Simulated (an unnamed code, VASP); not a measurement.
# Ti2H2CO2 (Ti2C(OH)2 MXene, 2 layers, AB) in two plane-wave programs, part 2 of 3

One calculation is typed for both programs; each brings its own data sets. How far apart do they land? Of the first pair: The structure shown is the start of the unnamed-code relaxation below; VASP solves that cell, so the two are compared at the walk's first step.

VASP 6.6.1 and the unnamed code.

So far: Starting point; the unnamed code: relaxation, PBE with D4.

**3. VASP: single point, PBE with D4, start cell, pair 1**

Level of this step: PBE with D4, zero-moment start; plane waves and PAW (H, O, Ti_sv, C) (VASP).

The same cell, functional, mesh and smearing now go to VASP, with its own data sets.

Lines of VASP's logs that name or quote its potential files are left out.

INCAR reads:

```
SYSTEM = Ti2H2CO2
PREC = Accurate
ENCUT = 520
EDIFF = 1E-06
NELM = 200
ISMEAR = -1
SIGMA = 0.05
LREAL = .FALSE.
ALGO = Normal
GGA = PE
IVDW = 13
NBANDS = 63
ISPIN = 2
MAGMOM = -0 0 -0 0 0 0 -0 -0 -0 -0 0 0 0 -0
LASPH = .TRUE.
LMAXMIX = 4
LORBIT = 11
LWAVE = .FALSE.
LCHARG = .FALSE.
ISIF = 2
LDIPOL = .TRUE.
IDIPOL = 3
DIPOL = 0.5 0.5 0.5
LVHAR = .TRUE.
GGA_COMPAT = .FALSE.
NELMDL = -8
KPAR = 4
```

POSCAR reads:

```
Ti2H2CO2
1.0
    3.1002400000      0.0000000000      0.0000000000
   -1.5501200000      2.6848870000      0.0000000000
    0.0000000000      0.0000000000     62.0061200000
H O Ti C
4 4 4 2
Direct
    0.3333330851      0.6666665425      0.3749629875
    0.6666664184      0.3333332092      0.4814534436
    0.6666664184      0.3333332092      0.5185465564
    0.9999997517      0.9999998759      0.6250370125
    0.3333330851      0.6666665425      0.3907678790
    0.6666664184      0.3333332092      0.4656485521
    0.6666664184      0.3333332092      0.5343514479
    0.9999997517      0.9999998759      0.6092321210
    0.6666664184      0.3333332092      0.4084799694
    0.3333330851      0.6666665425      0.4479364618
    0.9999997517      0.9999998759      0.5520635382
    0.6666664184      0.3333332092      0.5915200306
    0.9999997517      0.9999998759      0.4282082156
    0.3333330851      0.6666665425      0.5717917844
```

KPOINTS reads:

```
Automatic mesh
0
Gamma
10 10 1
0 0 0
```

Potentials, in the order of the species: H, O, Ti_sv and C (PBE family, release 64).

Launch:

```
> mpirun -np 4 vasp_std
```

Numbers of over 12 decimals in the logs are rounded to 6 here.

Output:

```text
[banner, memory and clock lines left out]
running    4 mpi-ranks, on    1 nodes
 distrk:  each k-point on    1 cores,    4 groups
 distr:  one band on    1 cores,    1 groups

 POSCAR found type information on POSCAR H O TiC
 POSCAR found :  4 types and      14 ions
 LDA part: xc-table for (Slater+PW92), standard interpolation
|                                                                             |
|           W    W    AA    RRRRR   N    N  II  N    N   GGGG   !!!           |
|           W    W   A  A   R    R  NN   N  II  NN   N  G    G  !!!           |
|           W    W  A    A  R    R  N N  N  II  N N  N  G       !!!           |
|           W WW W  AAAAAA  RRRRR   N  N N  II  N  N N  G  GGG   !            |
|           WW  WW  A    A  R   R   N   NN  II  N   NN  G    G                |
|           W    W  A    A  R    R  N    N  II  N    N   GGGG   !!!           |
|                                                                             |
|     One of the lattice vectors is very long (>50 A), but AMIN is rather     |
|     large. This can spoil convergence since charge sloshing might occur     |
|     along the long lattice vector. If problems with convergence are         |
|     observed, try to decrease AMIN to a smaller value (e.g. 0.01).          |
|     Note: This warning only applies if the self-consistency cycle is        |
|     used.                                                                   |
|                                                                             |

 POSCAR, INCAR and KPOINTS ok, starting setup
 FFT: planning ... GRIDC
 FFT: planning ... GRID_SOFT
 FFT: planning ... GRID
 WAVECAR not read
 entering main loop
       N       E                     dE             d eps       ncg     rms          rms(c)
DAV:   1     0.969969646233E+03    0.96997E+03   -0.40581E+04  4080   0.116E+03
DAV:   2     0.328496437971E+02   -0.93712E+03   -0.90344E+03  4217   0.366E+02
DAV:   3    -0.112843947472E+03   -0.14569E+03   -0.14370E+03  4768   0.142E+02
DAV:   4    -0.127621911085E+03   -0.14778E+02   -0.14729E+02  5424   0.421E+01
DAV:   5    -0.128920550137E+03   -0.12986E+01   -0.12983E+01  5251   0.993E+00
DAV:   6    -0.128968299754E+03   -0.47750E-01   -0.47748E-01  5360   0.225E+00
DAV:   7    -0.128969795879E+03   -0.14961E-02   -0.14961E-02  5227   0.343E-01
DAV:   8    -0.128969830754E+03   -0.34875E-04   -0.34875E-04  5320   0.613E-02    0.360E+01
DAV:   9    -0.103796766762E+03    0.25173E+02   -0.10226E+02  4806   0.607E+01    0.107E+01
DAV:  10    -0.102770421093E+03    0.10263E+01   -0.14814E+01  4537   0.251E+01    0.997E+00
DAV:  11    -0.102556004688E+03    0.21442E+00   -0.36330E+00  4841   0.794E+00    0.765E+00
DAV:  12    -0.102983798995E+03   -0.42779E+00   -0.90806E+00  5090   0.119E+01    0.704E+00
DAV:  13    -0.102238672726E+03    0.74513E+00   -0.47410E+00  5296   0.710E+00    0.151E+00
DAV:  14    -0.102112482637E+03    0.12619E+00   -0.14436E+00  5357   0.365E+00    0.156E+00
[...]
DAV:  24    -0.102075992393E+03   -0.40041E-04   -0.21379E-05  3507   0.795E-03    0.388E-03
DAV:  25    -0.102076015964E+03   -0.23572E-04   -0.42635E-06  3143   0.508E-03    0.264E-03
DAV:  26    -0.102076028514E+03   -0.12550E-04   -0.17294E-06  3036   0.327E-03    0.122E-03
DAV:  27    -0.102076033401E+03   -0.48869E-05   -0.28234E-07  2791   0.173E-03    0.684E-04
DAV:  28    -0.102076041467E+03   -0.80661E-05   -0.44678E-07  2703   0.160E-03    0.483E-04
DAV:  29    -0.102076045263E+03   -0.37961E-05   -0.28074E-07  2678   0.128E-03    0.383E-04
DAV:  30    -0.102076047281E+03   -0.20182E-05   -0.29575E-07  2588   0.923E-04    0.175E-04
DAV:  31    -0.102076047765E+03   -0.48404E-06   -0.22878E-07  2657   0.777E-04
   1 F= -.10414321E+03 E0= -.10411738E+03  d E =-.516549E-01  mag=     0.0000
```

From OUTCAR (step 3):

```text
ion  position               nearest neighbor table
   1  0.333  0.667  0.375-   5 0.98
   2  0.667  0.333  0.481-   6 0.98
   3  0.667  0.333  0.519-   7 0.98
   4  1.000  1.000  0.625-   8 0.98
   5  0.333  0.667  0.391-   1 0.98   9 2.10   9 2.10   9 2.10
   6  0.667  0.333  0.466-   2 0.98  10 2.10  10 2.10  10 2.10
   7  0.667  0.333  0.534-   3 0.98  11 2.10  11 2.10  11 2.10
   8  1.000  1.000  0.609-   4 0.98  12 2.10  12 2.10  12 2.10
   9  0.667  0.333  0.408-   5 2.10   5 2.10   5 2.10  13 2.17  13 2.17  13 2.17
  10  0.333  0.667  0.448-   6 2.10   6 2.10   6 2.10  13 2.17  13 2.17  13 2.17
  11  1.000  1.000  0.552-   7 2.10   7 2.10   7 2.10  14 2.17  14 2.17  14 2.17
  12  0.667  0.333  0.592-   8 2.10   8 2.10   8 2.10  14 2.17  14 2.17  14 2.17
  13  1.000  1.000  0.428-  10 2.17   9 2.17   9 2.17  10 2.17  10 2.17   9 2.17
  14  0.333  0.667  0.572-  11 2.17  12 2.17  12 2.17  11 2.17  11 2.17  12 2.17

  LATTYP: Found a hexagonal cell.
 ALAT       =     3.1002400000
 C/A-ratio  =    20.0004257735

 Subroutine GETGRP returns: Found 12 space group operations
 (whereof  6 operations were pure point group operations)

The static configuration has the point symmetry C_3v.
 The point group associated with its full space group is D_3d.

 Found     14 irreducible k-points:

   k-points           NKPTS =     14   k-points in BZ     NKDIM =     14   number of bands    NBANDS=     63

   dimension x,y,z NGX =    24 NGY =   24 NGZ =  480
   dimension x,y,z NGXF=    48 NGYF=   48 NGZF=  960

   ENCUT  =  520.0 eV  38.22 Ry    6.18 a.u.   5.76  5.76115.29*2*pi/ulx,y,z

   NELECT =      84.0000    total number of electrons

 k-points in reciprocal lattice and weights: Automatic mesh
   0.00000000  0.00000000  0.00000000       0.010
   0.10000000 -0.00000000  0.00000000       0.060
   0.20000000 -0.00000000  0.00000000       0.060
   0.30000000 -0.00000000  0.00000000       0.060
   0.40000000  0.00000000  0.00000000       0.060
   0.50000000 -0.00000000  0.00000000       0.030
   0.10000000  0.10000000  0.00000000       0.060
   0.20000000  0.10000000  0.00000000       0.120
   0.30000000  0.10000000  0.00000000       0.120
[...]
0.40000000  0.20000000  0.00000000       0.060
   0.30000000  0.30000000  0.00000000       0.060

 dipolmoment           0.000000      0.000000     -0.000000 electrons x Angstroem

 average (electrostatic) potential at core
       1 -42.3082       2 -41.8425       3 -41.8425       4 -42.3082       5 -78.3346
       6 -78.0544       7 -78.0544       8 -78.3346       9 -81.7604      10 -81.7668
      11 -81.7668      12 -81.7604      13 -54.3270      14 -54.3270

 E-fermi :   0.0114

 spin component 1
 k-point     1 :       0.0000    0.0000    0.0000
  band No.  band energies     occupation
    ...
     39      -1.6976      1.00000
     40      -1.6976      1.00000
     41      -0.6052      1.00000
     42      -0.2121      0.98869
     43      -0.1058      0.91248
     44       0.0834      0.19159
     45       0.0834      0.19159
     46       0.0835      0.19135
     47       0.0835      0.19135
     48       0.1466      0.06275
    ...

 k-point     2 :       0.1000   -0.0000    0.0000
  band No.  band energies     occupation
    ...
     40      -1.8969      1.00000
     41      -0.4916      0.99996
     42      -0.1567      0.96648
     43      -0.1238      0.93722
     44      -0.0133      0.62098
     45       0.0191      0.46177
     46       0.3143      0.00233
     47       0.3147      0.00232
     48       0.4464      0.00017
     49       0.5296      0.00003
    ...

 k-point     3 :       0.2000   -0.0000    0.0000
  band No.  band energies     occupation
    ...
     39      -2.2136      1.00000
     40      -2.2129      1.00000
     41      -0.6170      1.00000
     42      -0.5577      0.99999
     43      -0.0536      0.78594
     44       0.3711      0.00075
     45       0.3775      0.00066
     46       0.7354      0.00000
     47       0.7360      0.00000
     48       0.8896      0.00000
    ...

 k-point     4 :       0.3000   -0.0000    0.0000
  band No.  band energies     occupation
    ...
     38      -3.1671      1.00000
     39      -2.3941      1.00000
     40      -2.3936      1.00000
     41      -1.0692      1.00000
     42      -1.0363      1.00000
     43       0.6416      0.00000
     44       1.0040      0.00000
     45       1.0230      0.00000
     46       1.1702      0.00000
     47       1.1706      0.00000
    ...

 k-point     5 :       0.4000    0.0000    0.0000
  band No.  band energies     occupation
    ...
     38      -3.1566      1.00000
     39      -2.4359      1.00000
     40      -2.4354      1.00000
     41      -1.4073      1.00000
     42      -1.3892      1.00000
     43       1.0501      0.00000
     44       1.0613      0.00000
     45       1.5683      0.00000
     46       1.5685      0.00000
     47       1.6634      0.00000
    ...

 k-point     6 :       0.5000   -0.0000    0.0000
  band No.  band energies     occupation
    ...
     38      -3.1441      1.00000
     39      -2.4330      1.00000
     40      -2.4324      1.00000
     41      -1.5319      1.00000
     42      -1.5207      1.00000
     43       1.0512      0.00000
     44       1.0632      0.00000
     45       1.7506      0.00000
     46       1.7507      0.00000
     47       1.9554      0.00000
    ...

  DFT-D4 for vdW energy calculation

  Edisp (eV):   -2.06716

  Total      -4.21718    -4.21718     0.49636     0.00000     0.00000     0.00000
  in kB     -13.09113   -13.09113     1.54080     0.00000     0.00000     0.00000
  external pressure =       -8.21 kB  Pullay stress =        0.00 kB

  energy-cutoff  :      520.00
  volume of cell :      516.13
      direct lattice vectors                 reciprocal lattice vectors
     3.100240000  0.000000000  0.000000000     0.322555673  0.186227577  0.000000000
    -1.550120000  2.684887000  0.000000000     0.000000000  0.372455154  0.000000000
     0.000000000  0.000000000 62.006120000     0.000000000  0.000000000  0.016127440

 POSITION                                       TOTAL-FORCE (eV/Angst)
 -----------------------------------------------------------------------------------
     -0.00000      1.78992     23.25000         0.000000     -0.000000     -0.092277
      1.55012      0.89496     29.85306         0.000000      0.000000      0.365518
      1.55012      0.89496     32.15306         0.000000      0.000000     -0.365518
      1.55012      2.68489     38.75612         0.000000      0.000000      0.092277
     -0.00000      1.78992     24.23000        -0.000000      0.000000     -1.562239
      1.55012      0.89496     28.87306        -0.000000      0.000000      0.960698
      1.55012      0.89496     33.13306         0.000000     -0.000000     -0.960698
      1.55012      2.68489     37.77612        -0.000000      0.000000      1.562239
      1.55012      0.89496     25.32826        -0.000000      0.000000      3.132386
     -0.00000      1.78992     27.77480         0.000000      0.000000     -2.820549
      1.55012      2.68489     34.23132         0.000000      0.000000      2.820549
      1.55012      0.89496     36.67786         0.000000      0.000000     -3.132386
      1.55012      2.68489     26.55153         0.000000      0.000000     -0.043276
     -0.00000      1.78992     35.45459         0.000000      0.000000      0.043276
 -----------------------------------------------------------------------------------
    total drift:                                0.006972      0.004025      0.001323

  FREE ENERGIE OF THE ION-ELECTRON SYSTEM (eV)
  ---------------------------------------------------
  free  energy   TOTEN  =      -104.1432085151 eV

  energy  without entropy=     -104.0915535945  energy(sigma->0) =     -104.11738105

 vacuum level on the upper side and lower side of the slab         2.526         2.526

 total charge
# of ion       s       p       d       tot
------------------------------------------
    1        0.609   0.118   0.000   0.727
    2        0.604   0.121   0.000   0.725
    3        0.604   0.121   0.000   0.725
    4        0.609   0.118   0.000   0.727
    5        1.557   3.597   0.000   5.154
    6        1.559   3.597   0.000   5.156
    7        1.559   3.597   0.000   5.156
    8        1.557   3.597   0.000   5.154
    9        2.175   6.201   1.923  10.299
   10        2.176   6.203   1.908  10.287
   11        2.176   6.203   1.908  10.287
   12        2.175   6.201   1.923  10.299
   13        0.883   1.522   0.000   2.405
   14        0.883   1.522   0.000   2.405
--------------------------------------------------
tot         19.127  42.717   7.662  69.506

 magnetization (x)
# of ion       s       p       d       tot
------------------------------------------
    1        0.000   0.000   0.000   0.000
    2       -0.000   0.000   0.000   0.000
    3       -0.000   0.000   0.000   0.000
    4        0.000   0.000   0.000   0.000
    5        0.000   0.000   0.000   0.000
    6        0.000   0.000   0.000   0.000
    7        0.000   0.000   0.000   0.000
    8        0.000   0.000   0.000   0.000
    9        0.000   0.000   0.000   0.000
   10       -0.000   0.000   0.000   0.000
   11       -0.000   0.000   0.000   0.000
   12        0.000   0.000   0.000   0.000
   13       -0.000  -0.000   0.000  -0.000
   14       -0.000  -0.000   0.000  -0.000
--------------------------------------------------
tot          0.000   0.000   0.000   0.000

[... 3 further parts left out ...]
```

This run allows spin, but its moments start at zero, where symmetry between the spins tends to hold them, although Ti can carry a moment.

**4. Comparison**

Known differences besides the potentials themselves: the unnamed code cuts the interaction across the vacuum, VASP repeats the sheet with a dipole correction (LDIPOL); the cutoff is 420 eV in the unnamed code and 520 eV in VASP. Total energies have different zeros and are not compared.

Forces on 7 of the 14 atoms, those with the largest forces and the largest differences (eV/Å; atoms numbered as in POSCAR):

| atom | unnamed code x, y, z | VASP x, y, z |
| --- | --- | --- |
| O5 | 0.000, 0.000, -1.627 | 0.000, 0.000, -1.562 |
| O7 | 0.000, 0.000, -1.023 | 0.000, 0.000, -0.961 |
| O8 | 0.000, 0.000, 1.627 | 0.000, 0.000, 1.562 |
| Ti9 | 0.000, 0.000, 3.137 | 0.000, 0.000, 3.132 |
| Ti10 | 0.000, 0.000, -2.828 | 0.000, 0.000, -2.821 |
| Ti11 | 0.000, 0.000, 2.828 | 0.000, 0.000, 2.821 |
| Ti12 | 0.000, 0.000, -3.137 | 0.000, 0.000, -3.132 |

The forces differ by 25 meV/Å r.m.s., which is 2.4 % of the r.m.s. force of 1.007 eV/Å (both taken over all components). At the cell compared the moments add up to 1.21 μB in the unnamed code and 0.00 μB in VASP, so unlike magnetic states are compared. Where the cell holds vacuum, a pressure given here is an average over it and none of the material.

**5. The unnamed code: relaxation, PBE with D4**

This run makes the geometry at which the two programs are then compared.

The structure compared here is the end of the unnamed-code relaxation.

This is the run of step 2 again, met here at its other cell.

(Continued in part 3 of 3.)

[Lines on the potential files, build, host, timing and source positions are cut from VASP's logs without a mark.]

[Logs are printed without paths, hosts, clocks, repeated set-up lines and the standing remarks that a program may print on its own settings, such as how far it seeks lower states.]

[Hosts, paths, dates, database ids (printed as entryN), source tags and the programs' standing remarks are cut or masked in the printed files.]

[VASP runs that did not converge can be left out without a line of their own.]
